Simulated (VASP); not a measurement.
An input for the unnamed code (written as the equivalent of a VASP run, and not itself run):

Unnamed-code input:
```yaml
crystal:
  lattice:
    - [5.7261491, 0.0000000, 0.0000000]
    - [0.0000000, 5.7261491, 0.0000000]
    - [0.0000000, 0.0000000, 5.7261491]
  atoms:
    - { symbol: Cs, position: [0.0000000, 0.0000000, 0.0000000] }
    - { symbol: Sn, position: [0.5000000, 0.5000000, 0.5000000] }
    - { symbol: Br, position: [0.0000000, 0.5000000, 0.5000000] }
    - { symbol: Br, position: [0.5000000, 0.5000000, 0.0000000] }
    - { symbol: Br, position: [0.5000000, 0.0000000, 0.5000000] }
kpoints:
  mp_grid: { grid: [4, 4, 4] }
hamiltonian:
  xc: r2scan
  pseudopotentials: { kind: paw }
scf:
  occupations: { method: gaussian, width: 0.05 }
  max_iter: 100
relax:
  max_steps: 60
  f_tol: 0.02
  cell: {}
output: { forces: true, stress: true, eigenvalues: true }
```

Question: Translate this input to VASP (INCAR, KPOINTS, POSCAR, choice of POTCAR).

Answer: This is not unique; one that fits is 
File POSCAR:
```
CsSnBr3
1
    5.7261490789     0.0000000000     0.0000000000
    0.0000000000     5.7261490789     0.0000000000
   -0.0000000000     0.0000000000     5.7261490789
Cs Sn Br
1 1 3
Direct
  0.0000000000   0.0000000000   0.0000000000
  0.5000000000   0.5000000000   0.5000000000
  0.0000000000   0.5000000000   0.5000000000
  0.5000000000   0.5000000000   0.0000000000
  0.5000000000   0.0000000000   0.5000000000
```

### KPOINTS
```
kpoints
0
gamma
4 4 4
0 0 0
```

**INCAR**
```
SYSTEM = CsSnBr3
PREC = Accurate
ENCUT = 400
EDIFF = 1E-6
NELM = 100
ALGO = Normal
LREAL = .FALSE.
LASPH = .TRUE.
ISMEAR = 0
SIGMA = 0.05
METAGGA = R2SCAN
LMIXTAU = .TRUE.
LMAXMIX = 4
LWAVE = .FALSE.
LCHARG = .FALSE.
IBRION = 2
ISIF = 3
NSW = 60
EDIFFG = -0.02
```

POTCAR, in this order: Cs_sv Sn_d Br (PBE.64 set). Program: vasp_std.

Limits of the translation: each code has its own PAW files, so the cut-off isn't converted (ENCUT is set for VASP's; basis.ecutwfc is left out, and the unnamed code then takes the one that its files recommend); the unnamed code stops its SCF on the density residual and VASP on the energy change (EDIFF).

The structure was generated: CsSnBr3 was put into the cubic-perovskite type (Pm-3m), which need not be its known phase. This run relaxes it. Symmetry was kept, so distortions that lower it aren't found. The start is the result of an earlier pass.
